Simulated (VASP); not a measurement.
Calculation: PBE GGA, VASP's PBE PAW potentials (set 64) (plane waves; VASP 6.6.1).

VASP ran on this input.

File KPOINTS:
```
Automatic mesh
0
Gamma
4 3 5
0 0 0
```

### POSCAR
```
FeS2
1
    4.5057240000     0.0000000000     0.0000000000
    0.0000000000     5.4942070000     0.0000000000
    0.0000000000     0.0000000000     3.4388360000
Fe S
2 4
Direct
  0.5000000000   0.5000000000   0.5000000000
  0.0000000000   0.0000000000   0.0000000000
  0.2995900000   0.8781800000   0.5000000000
  0.7004100000   0.1218200000   0.5000000000
  0.7995900000   0.6218200000   0.0000000000
  0.2004100000   0.3781800000   0.0000000000
```

**INCAR**
```
SYSTEM = FeS2
PREC = Accurate
ENCUT = 300
EDIFF = 1E-6
NELM = 100
ALGO = Normal
LREAL = .FALSE.
LASPH = .TRUE.
ISMEAR = 0
SIGMA = 0.01
GGA = PE
LMAXMIX = 4
LWAVE = .FALSE.
LCHARG = .FALSE.
ISIF = 2
```

POTCAR, in this order: Fe S (PBE.64 set). Program: vasp_std.

Output

OUTCAR:
```
 ion  position               nearest neighbor table
   1  0.500  0.500  0.500-   3 2.27   4 2.27   5 2.29   6 2.29   5 2.29   6 2.29
   2  0.000  0.000  0.000-   5 2.27   6 2.27   3 2.29   4 2.29   3 2.29   4 2.29
   3  0.300  0.878  0.500-   4 2.25   1 2.27   2 2.29   2 2.29
   4  0.700  0.122  0.500-   3 2.25   1 2.27   2 2.29   2 2.29
   5  0.800  0.622  0.000-   6 2.25   2 2.27   1 2.29   1 2.29
   6  0.200  0.378  0.000-   5 2.25   2 2.27   1 2.29   1 2.29
  LATTYP: Found a simple orthorhombic cell.
 ALAT       =     3.4388360000
 B/A-ratio  =     1.3102468393
 C/A-ratio  =     1.5976938127
 Subroutine PRICEL returns:
 Original cell was already a primitive cell.
 Subroutine GETGRP returns: Found  8 space group operations
The static configuration has the point symmetry C_2h.
 The point group associated with its full space group is D_2h.
The dynamic configuration has the point symmetry C_2h.
 Subroutine INISYM returns: Found  8 space group operations
 Subroutine IBZKPT returns following result:
 Found     18 irreducible k-points:

 Following reciprocal coordinates:
            Coordinates               Weight
  0.000000  0.000000  0.000000      1.000000
  0.250000  0.000000  0.000000      2.000000
  0.500000  0.000000  0.000000      1.000000
  0.000000  0.333333  0.000000      2.000000
  0.250000  0.333333  0.000000      4.000000
  0.500000  0.333333  0.000000      2.000000
  0.000000  0.000000  0.200000      2.000000
  0.250000  0.000000  0.200000      4.000000
  0.500000  0.000000  0.200000      2.000000
  0.000000  0.333333  0.200000      4.000000
  0.250000  0.333333  0.200000      8.000000
  0.500000  0.333333  0.200000      4.000000
  0.000000  0.000000  0.400000      2.000000
  0.250000  0.000000  0.400000      4.000000
  0.500000  0.000000  0.400000      2.000000
  0.000000  0.333333  0.400000      4.000000
  0.250000  0.333333  0.400000      8.000000
...
```

OSZICAR:
```
       N       E                     dE             d eps       ncg     rms          rms(c)
DAV:   1     0.256273091194E+03    0.25627E+03   -0.12688E+04   864   0.109E+03
DAV:   2    -0.367073249245E+01   -0.25994E+03   -0.25570E+03   872   0.322E+02
DAV:   3    -0.378462442139E+02   -0.34176E+02   -0.33633E+02  1320   0.113E+02
DAV:   4    -0.393343286580E+02   -0.14881E+01   -0.14712E+01  1152   0.251E+01
DAV:   5    -0.393919253013E+02   -0.57597E-01   -0.57553E-01  1304   0.476E+00    0.265E+01
DAV:   6    -0.510856891898E+02   -0.11694E+02   -0.15031E+02  1304   0.137E+02    0.402E+01
DAV:   7    -0.355004856072E+02    0.15585E+02   -0.69054E+01  1336   0.137E+02    0.903E+00
DAV:   8    -0.361792524923E+02   -0.67877E+00   -0.88718E+00   976   0.170E+01    0.543E+00
DAV:   9    -0.360175080833E+02    0.16174E+00   -0.64789E-01  1312   0.907E+00    0.178E+00
DAV:  10    -0.360090563110E+02    0.84518E-02   -0.19956E-01  1432   0.393E+00    0.659E-01
DAV:  11    -0.360071894136E+02    0.18669E-02   -0.19222E-02  1336   0.145E+00    0.297E-01
DAV:  12    -0.360068063014E+02    0.38311E-03   -0.18539E-03  1216   0.251E-01    0.130E-01
DAV:  13    -0.360067696460E+02    0.36655E-04   -0.26383E-04  1272   0.102E-01    0.522E-02
DAV:  14    -0.360067663329E+02    0.33130E-05   -0.38065E-05  1424   0.486E-02    0.250E-02
DAV:  15    -0.360067688915E+02   -0.25586E-05   -0.47391E-06  1016   0.202E-02    0.109E-02
DAV:  16    -0.360067688859E+02    0.56093E-08   -0.69477E-07   632   0.816E-03
   1 F= -.36006769E+02 E0= -.36006769E+02  d E =-.282303E-15
```

File OUTCAR:
```
------------------------ aborting loop because EDIFF is reached ----------------------------------------
  FORCE on cell =-STRESS in cart. coord.  units (eV):
  Direction    XX          YY          ZZ          XY          YZ          ZX
  --------------------------------------------------------------------------------------
  Total       -3.2774902     -3.4953547     -3.6469979      0.0000000      0.0000000      0.0000000
  in kB      -61.6837711    -65.7840752    -68.6380650      0.0000000      0.0000000      0.0000000
  external PRESSURE =     -65.3686371 kB  Pullay stress =       0.0000000 kB
  volume of cell :       85.13
      direct lattice vectors                 reciprocal lattice vectors
     4.505724000  0.000000000  0.000000000     0.221939915  0.000000000  0.000000000
     0.000000000  5.494207000  0.000000000     0.000000000  0.182009888  0.000000000
     0.000000000  0.000000000  3.438836000     0.000000000  0.000000000  0.290796072
  FREE ENERGIE OF THE ION-ELECTRON SYSTEM (eV)
  ---------------------------------------------------
  free  energy   TOTEN  =       -36.0067688859 eV

  energy  without entropy=      -36.0067688859  energy(sigma->0) =      -36.00676889
```
(Selected blocks of OUTCAR.)

### OUTCAR
```
 val. band max:        7.1814514794   @ k =   0.2500   0.0000   0.2000

 cond. band min:       8.0765964561   @ k =   0.0000   0.3333   0.4000


 Fermi energy:         7.2342889341

 k-point     1 :       0.0000    0.0000    0.0000
  band No.  band energies     occupation
      1      -9.2537      2.00000
      2      -7.1323      2.00000
      3      -5.1482      2.00000
      4      -4.5190      2.00000
      5      -0.1155      2.00000
      6       1.3842      2.00000
      7       1.7460      2.00000
      8       2.3385      2.00000
      9       3.1868      2.00000
     10       3.2259      2.00000
     11       3.7112      2.00000
     12       3.8444      2.00000
     13       3.9282      2.00000
     14       5.6335      2.00000
     15       5.9544      2.00000
     16       6.2041      2.00000
     17       6.3284      2.00000
     18       6.5210      2.00000
     19       6.5556      2.00000
     20       6.7316      2.00000
     21       8.4057      0.00000
     22       8.4811      0.00000
     23       9.8220      0.00000
     24      10.0776      0.00000

 k-point     2 :       0.2500    0.0000    0.0000
  band No.  band energies     occupation
      1      -8.9027      2.00000
      2      -7.1726      2.00000
      3      -5.3193      2.00000
      4      -5.2373      2.00000
      5       0.2568      2.00000
      6       0.5657      2.00000
      7       1.4296      2.00000
      8       2.9620      2.00000
      9       3.3472      2.00000
     10       3.4274      2.00000
     11       4.1953      2.00000
     12       4.3514      2.00000
     13       4.3625      2.00000
     14       5.8143      2.00000
     15       6.0914      2.00000
     16       6.2556      2.00000
     17       6.4577      2.00000
     18       6.5420      2.00000
     19       6.5552      2.00000
     20       6.8520      2.00000
     21       8.6355      0.00000
     22       8.9106      0.00000
     23       9.1482      0.00000
     24       9.3020      0.00000
...
```

At this cut-off the stress carries a Pulay error, which pulls relaxed volumes low.

The structure comes from a computed database's FeS2 entry; how it stands against other phases isn't given here. The cell was not relaxed at this level. The run is not spin-polarised, so no magnetic state was tried.
